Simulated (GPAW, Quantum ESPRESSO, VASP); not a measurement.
AuZn (Cm, 2 atoms in the cell) computed with different codes at matched settings

Self-consistent single point, at a second geometry (lattice scaled by 0.98). First geometry:

```yaml
crystal:
  lattice:
    - [3.15000, 0.00000, 0.00000]
    - [0.00000, 3.15000, 0.00000]
    - [0.00000, 0.00000, 3.15000]
  atoms:
    - { symbol: Zn, position: [0.50351, 0.50362, 0.50110] }
    - { symbol: Au, position: [0.99649, 0.99638, 0.99890] }
```

Shared settings, as Quantum ESPRESSO writes them: occupations = smearing; smearing = fermi-dirac; degauss = 0.0099958 Ry; K_POINTS = automatic 6 6 6 0 0 0. Potentials and cutoffs stand in the table.

| code | model | ΔF from the first geometry (meV/atom) | pressure (GPa) | largest force (eV/Å) | cutoff |
|---|---|---|---|---|---|
| GPAW | PBE, GPAW PAW datasets PBE (gpaw-data 1.0.1) | 57.0 | 15.24 | 0.172 | 850 eV |
| Quantum ESPRESSO | PBE, GBRV 1.5 ultrasoft (PBE) pseudopotentials | 52.6 | 13.99 | 0.167 | 50 Ry |
| VASP | PBE, VASP's PBE PAW potentials (set 64) | 54.7 | 14.28 | 0.166 | 300 eV |

For VASP and Quantum ESPRESSO the energy change implies a higher mean pressure than the average of the pressures at the two geometries, for GPAW a lower one. An implied pressure above the average is a sign of finite-basis (Pulay) stress.

On GPAW's run: spin-orbit coupling is off.

The spread over the programs that give each value: ΔF from the first geometry within 4.4 meV/atom; pressure within 1.25 GPa; largest force within 0.006 eV/Å.

The shared mesh is coarse (it stands for a supercell whose shortest vector is 19 Å), so the values are not converged in it.

VASP's run is marked for a possible Pulay error in its stress at this cutoff; no cutoff test was made.

The starting cell has typed, rounded lattice constants, without a prior relaxation at this level. Its atoms were displaced at random from the sites of space group no. 221. For this run, on top of that: lattice scaled by 0.98.

Left out of this page: unnamed code, Elk and SIESTA (not drawn, or without a comparable value); ABINIT and FLEUR (with a known weakness of the program); CP2K (unsound by tests on forces, stress, charge or solver warnings).
